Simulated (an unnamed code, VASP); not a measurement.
# Cross-check of TiAg (Ag-Ti stack, (100) layers) between VASP and the unnamed code, part 2 of 2

Wanted: the spread between two codes on one cell, functional and k mesh. Of the first pair: The structure shown is the start of the unnamed-code relaxation below; VASP solves that cell, so the two are compared at the walk's first step.

VASP 6.6.1 and the unnamed code.

So far. Step 4 (Comparison): The forces differ by 0.4 meV/Å r.m.s., which is 0.1 % of the r.m.s. force of 0.317 eV/Å (both taken over all components). Where the cell holds vacuum, a pressure given here is an average over it and none of the material. Step 5 (unnamed code: relaxation, PBEsol): This is the run of step 2 again, met here at its other cell.

### Step 6. VASP: single point, PBEsol, relaxed cell, pair 2

Level of this step: PBEsol; plane waves and PAW (Ag, Ti_sv) (VASP).

The same cell, functional, mesh and smearing now go to VASP, with its own data sets.

INCAR reads:

```
SYSTEM = TiAg
PREC = Accurate
ENCUT = 400
EDIFF = 1E-06
NELM = 120
ISMEAR = 0
SIGMA = 0.1
LREAL = .FALSE.
ALGO = Normal
GGA = PS
NBANDS = 17
LASPH = .TRUE.
LORBIT = 11
LWAVE = .FALSE.
LCHARG = .FALSE.
ISIF = 2
LDIPOL = .TRUE.
IDIPOL = 3
DIPOL = 0.5 0.5 0.234
LVHAR = .TRUE.
GGA_COMPAT = .FALSE.
NELMDL = -8
```

POSCAR reads:

```
TiAg
1.0
    2.6755903422      0.0000000000      0.0000000000
    0.0000000000      2.6755903422      0.0000000000
    0.0000000000      0.0000000000     27.9332573082
Ag Ti
1 1
Direct
    0.0000000000      0.0000000000      0.1957542527
    0.5000000000      0.5000000000      0.2720261374
```

KPOINTS reads:

```
Automatic mesh
0
Gamma
10 10 1
0 0 0
```

PAW data sets: Ag and Ti_sv (PBE family, release 64).

Command:

```
$ mpirun -np 1 vasp_std
```

Numbers of over 12 decimals in the logs are rounded to 6 here.

The log of the run:

```text
[banner, memory and clock lines left out]
running    1 mpi-ranks, on    1 nodes
[...]
[... a notice as in an earlier step ...]

 LDA part: xc-table for (Slater+PW92), standard interpolation
 POSCAR, INCAR and KPOINTS ok, starting setup
[...]
entering main loop
       N       E                     dE             d eps       ncg     rms          rms(c)
DAV:   1     0.129321203395E+03    0.12932E+03   -0.99368E+03   882   0.876E+02
DAV:   2     0.112533723785E+01   -0.12820E+03   -0.12621E+03   979   0.252E+02
DAV:   3    -0.110626552017E+02   -0.12188E+02   -0.11958E+02  1286   0.663E+01
DAV:   4    -0.114433054034E+02   -0.38065E+00   -0.37837E+00   847   0.113E+01
[...]
DAV:  25    -0.990847766136E+01   -0.57950E-05   -0.24891E-07   601   0.101E-03    0.175E-04
DAV:  26    -0.990848038931E+01   -0.27280E-05   -0.15407E-07   559   0.695E-04    0.152E-04
DAV:  27    -0.990848098808E+01   -0.59877E-06   -0.26239E-08   458   0.378E-04
   1 F= -.99084810E+01 E0= -.98995982E+01  d E =-.177656E-01
```

OUTCAR, selected parts (step 6):

```text
  Total       -0.1520142     -0.1520142     -0.1216093      0.0000000     -0.0000000      0.0000000
  in kB       -1.2179622     -1.2179622     -0.9743535      0.0000000     -0.0000000      0.0000000
  external PRESSURE =      -1.1367593 kB  Pullay stress =       0.0000000 kB

 POSITION                                       TOTAL-FORCE (eV/Angst)
 -----------------------------------------------------------------------------------
      0.00000      0.00000      5.46805         0.000000     -0.000000     -0.000983
      1.33780      1.33780      7.59858         0.000000      0.000000      0.000983
 -----------------------------------------------------------------------------------
    total drift:                                0.000000      0.000000     -0.000694

  FREE ENERGIE OF THE ION-ELECTRON SYSTEM (eV)
  ---------------------------------------------------
  free  energy   TOTEN  =        -9.9084809881 eV

  energy  without entropy=       -9.8907154049  energy(sigma->0) =       -9.89959820

[... 1 part as in an earlier step ...]

[... 2 further parts left out ...]
[key lines of the parts left out:]
E-fermi :  -1.8897
```

The run ends at a pressure of -0.11 GPa, with forces up to 9.8e-4 eV/Å.

### Step 7. Side by side

What differs besides the data sets and the points named for the pairs above, as far as they apply: the data sets hold 31 valence electrons in the unnamed code (on its default PAW (the set named soft_2) files) and 23 in VASP. Total energies have different zeros and are not compared.

Where the cell holds vacuum, a pressure given here is an average over it and none of the material.

### Step 8. The unnamed code: relaxation, PBEsol

The two programs are compared at the cell with which this relaxation starts, whose forces are those of its first step.

The structure compared here is the start of the unnamed-code relaxation; VASP solves that cell, so the two are compared at the walk's first step.

input.yaml reads:

```yaml
crystal:
  lattice:
    - [2.6755903422, 0.0, 0.0]
    - [0.0, 2.6755903422, 0.0]
    - [0.0, 0.0, 27.9332573082]
  atoms:
    - { symbol: Ag, position: [0.0, 0.0, 0.1957542527] }
    - { symbol: Ti, position: [0.5, 0.5, 0.2720261374] }
  periodic: [true, true, false]
kpoints:
  mp_grid: { grid: [12, 12, 1] }
hamiltonian:
  xc: pbesol
scf:
  occupations: { method: methfessel_paxton, width: 0.2 }
output:
  forces: true
  stress: true
  eigenvalues: true
  write_density: true
  write_potential: true
  elf: true
  volumetric_format: npy
relax:
  adjacent_minimum: "off"
  f_tol: 0.001
  max_steps: 60
  cell: { stress_2d_tol: 0.002 }
```

Command:

```
$ dft run input.yaml --threads 4 --pin off --max-ram 8192MiB --backend cpu --events-out ev --progress --plain --runs-dir out
```

The log of the run:

```text
[...]
Crystal: 2 atoms, lattice volume = 199.968 Å³
Basis set: ecut = 420 eV, 3897 PW (Γ), exchange–correlation on 36×36×384 points (8 copies of the dense FFT grid, shifted against one another)
Bands: 20, of which v1, the nominal top of the filled ones, is band 16 counted from 1 (15 counted from 0)
Symmetry: 8 space group operations
[...]
k-points: 28 of 144
[...]
k-point 27: bands = [... 12 lower, -6.5641, -5.8103, -3.9604, -3.9604, -1.9822, 0.5025, 0.6263, 0.6263]
--- Relaxed structure (4 steps of the walk, 4 accepted, 1 SCFs on fresh bases) ---
[...]
cell:  # Å, volume = 201.0439 Å³
    - [2.682778, 0, 0]
    - [0, 2.682778, 0]
    - [0, 0, 27.9332573082]
  atoms:
    - { symbol: Ag, position: [4.690031596455391e-19, 0, 0.195985] }
    - { symbol: Ti, position: [0.5, 0.5, 0.271795] }
[key lines of the parts left out:]
SCF converged after 10 iterations
Free energy (F): -9994.402411 eV
Fermi energy:    -4.114295 eV
P = ½ c Tr σ = -0.0007 N/m
```

It took 16 s on 4 threads of Arm Neoverse V2, shared host; peak memory 0.52 GiB.

### Step 9. VASP: single point, PBEsol, start cell, pair 3

The same cell, functional, mesh and smearing now go to VASP, with its own data sets.

Changes to INCAR since step 6:

```diff
@@ -5,4 +5,4 @@
 NELM = 120
-ISMEAR = 0
-SIGMA = 0.1
+ISMEAR = 1
+SIGMA = 0.2
 LREAL = .FALSE.
```

POSCAR reads:

```
TiAg
1.0
    2.6755900000      0.0000000000      0.0000000000
    0.0000000000      2.6755900000      0.0000000000
    0.0000000000      0.0000000000     27.9332570000
Ag Ti
1 1
Direct
    0.0000000000      0.0000000000      0.1957542581
    0.5000000000      0.5000000000      0.2720261372
```

KPOINTS reads:

```
Automatic mesh
0
Gamma
12 12 1
0 0 0
```

Command:

```
$ mpirun -np 1 vasp_std
```

The log of the run:

```text
[... set-up lines as in an earlier step ...]
 entering main loop
       N       E                     dE             d eps       ncg     rms          rms(c)
DAV:   1     0.130501904043E+03    0.13050E+03   -0.98972E+03  1176   0.880E+02
DAV:   2     0.104869819166E+01   -0.12945E+03   -0.12711E+03  1323   0.254E+02
DAV:   3    -0.110413409279E+02   -0.12090E+02   -0.11972E+02  1728   0.656E+01
DAV:   4    -0.114433302795E+02   -0.40199E+00   -0.40117E+00  1118   0.115E+01
[...]
DAV:  25    -0.990762165745E+01   -0.53955E-05   -0.26003E-07   757   0.109E-03    0.152E-04
DAV:  26    -0.990762314190E+01   -0.14844E-05   -0.47517E-08   660   0.489E-04    0.116E-04
DAV:  27    -0.990762393118E+01   -0.78928E-06   -0.39694E-08   675   0.430E-04
   1 F= -.99076239E+01 E0= -.99083058E+01  d E =0.204551E-02
```

Parts of OUTCAR (step 9):

```text
  Total       -0.0487834     -0.0487834     -0.1896884      0.0000000     -0.0000000      0.0000000
  in kB       -0.3908608     -0.3908608     -1.5198151      0.0000000     -0.0000000      0.0000000
  external PRESSURE =      -0.7671789 kB  Pullay stress =       0.0000000 kB

 POSITION                                       TOTAL-FORCE (eV/Angst)
 -----------------------------------------------------------------------------------
      0.00000      0.00000      5.46805         0.000000      0.000000      0.030407
      1.33780      1.33780      7.59858         0.000000      0.000000     -0.030407
 -----------------------------------------------------------------------------------
    total drift:                                0.000000      0.000000     -0.000694

  FREE ENERGIE OF THE ION-ELECTRON SYSTEM (eV)
  ---------------------------------------------------
  free  energy   TOTEN  =        -9.9076239312 eV

  energy  without entropy=       -9.9096694451  energy(sigma->0) =       -9.90830577

[... 3 further parts left out ...]
[key lines of the parts left out:]
E-fermi :  -1.8954
```

The run ends at a pressure of -0.08 GPa, with forces up to 0.030 eV/Å.

### Step 10. Differences

What differs besides the data sets and the points named for the pairs above, as far as they apply: the data sets hold 31 valence electrons in the unnamed code (on its default PAW (the set named soft_2) files) and 23 in VASP. Total energies have different zeros and are not compared.

Where the cell holds vacuum, a pressure given here is an average over it and none of the material.

### Step 11. Results

| Item | Value |
| --- | --- |
| r.m.s. force difference (single point, PBEsol, start cell, pair 1) | 0.12 % of the r.m.s. force |
| r.m.s. force difference (single point, PBEsol, relaxed cell, pair 2) | 0.2 meV/Å |
| r.m.s. force difference (single point, PBEsol, start cell, pair 3) | 1.0 meV/Å |

The r.m.s. force difference is 1.0 meV/Å (single point, PBEsol, start cell, pair 3), within the 12 meV/Å picked in this series as the mark of a large difference. The data sets hold unlike numbers of valence electrons (31 in the unnamed code and 23 in VASP), so part of the differences may come from the potentials. 1 further pair of this series is not shown here. Such differences can come from data sets, numerical settings and the points named under the comparisons, not from the functional's error against experiment.

[Lines on the potential files, build, host, timing and source positions are cut from VASP's logs without a mark.]

[Logs are printed without paths, hosts, clocks, repeated set-up lines and the standing remarks that a program may print on its own settings, such as how far it seeks lower states.]

[Hosts, paths, dates, database ids (printed as entryN), source tags and the programs' standing remarks are cut or masked in the printed files.]

[VASP runs that did not converge can be left out without a line of their own.]
